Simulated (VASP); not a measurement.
Here is the system:

```yaml
crystal:
  lattice:
    - [3.75000, 0.00000, 0.00000]
    - [0.00000, 3.75000, 0.00000]
    - [0.00000, 0.00000, 3.75000]
  atoms:
    - { symbol: Cu, position: [0.00000, 0.50000, 0.50000] }
    - { symbol: Cu, position: [0.50000, 0.00000, 0.50000] }
    - { symbol: Cu, position: [0.50000, 0.50000, 0.00000] }
    - { symbol: Au, position: [0.00000, 0.00000, 0.00000] }
```

These are PBE GGA, VASP's PBE PAW potentials (set 64) (plane waves; VASP) values and carry that method's errors. Run with 520 eV cut-off, 7×7×7 Γ-centred mesh, first-order Methfessel-Paxton smearing of 0.10 eV, potentials Cu Au.

Task: Give the stress tensor in GPa (positive for a compressed cell).

Result: 
```
3.96  0.00  0.00
0.00  3.96  0.00
0.00  0.00  3.96
```
The pressure is its mean diagonal, 3.96 GPa.

The compound is Cu3Au in the L1_2 structure. The cell was not relaxed at this level. The run is one of a series of settings (ENCUT = 520 against the base run), some of them coarse on purpose.
